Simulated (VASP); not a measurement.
Crystal: Ga2PN.

```
Ga P N
1.0
     3.56590    0.00000    0.00000
    -1.78295    3.08816    0.00000
     0.00000    0.00000    5.64761
Ga P N
2 1 1
Direct
  0.00000 0.00000 0.77343
  0.33333 0.66667 0.26903
  0.00000 0.00000 0.39768
  0.66667 0.33333 0.00287
```

The cell was built by a generator and needn't be a form met in nature.

```yaml
Program: VASP 6.6.1
Task: relaxation of cell and atoms
Functional: PBE
Potentials_or_basis: VASP PAW PBE potentials, release 64 (Ga_d, P, N)
Cutoff: 520 eV
k_mesh: 5 × 5 × 3
Occupations: gaussian, width 0.15 eV
Spin: no spin polarisation
```

At the start: pressure 7.2 GPa; volume 15.55 Å³/atom.

**Question.** How do energy, volume and symmetry change on relaxing?

**Answer.** Over 15 steps the energy falls by 463.2 meV/atom and the volume is 15.61 Å³/atom (+0.4 %); space group P3m1 (No. 156, to 0.05 Å).

Step by step:
```tsv
step	energy change (eV)	largest force (eV/Å)	pressure (GPa)	volume (Å³)
1	0.0000	5.4249	7.21	62.19
2	-1.1448	1.7749	-6.28	68.69
3	-1.1598	1.6268	-7.85	69.64
4	-1.5919	1.6001	-0.39	63.04
5	-1.6196	1.6448	3.78	60.94
6	-1.7702	0.9483	0.74	61.24
7	-1.7702	0.9309	0.82	61.24
8	-1.8356	0.3525	0.25	62.02
9	-1.8472	0.1485	-0.06	62.40
10	-1.8482	0.1589	-0.40	62.50
11	-1.8510	0.1169	1.28	62.14
12	-1.8510	0.1373	0.23	62.19
13	-1.8510	0.1148	0.51	62.17
14	-1.8510	0.1181	0.65	62.15
15	-1.8528	0.0794	-0.12	62.46
```

Final structure:
```xyz
4
Lattice="3.4449 0.0000 0.0000 -1.7224 2.9834 0.0000 0.0000 0.0000 6.0770" Properties=species:S:1:pos:R:3 pbc="T T T"
Ga    0.0000    0.0000    5.0677
Ga    0.0000    1.9889    1.5164
P     0.0000    0.0000    2.6254
N     1.7224    0.9945    5.6365
```

Caveat: the k mesh is coarse (spacing up to 0.41 Å⁻¹), so the values aren't converged; the relaxation stopped at a loose force limit of 0.08 eV/Å, so its end isn't a converged minimum.

Run time: the PBE cell relaxation behind this (4 atoms in its input) took 33 s of wall time on 2 MPI ranks of Intel Xeon Platinum 8375C (Ice Lake). Launch command: `mpirun -np 2 vasp_std > vasp.out`. The host was shared with other jobs, which can slow a run.
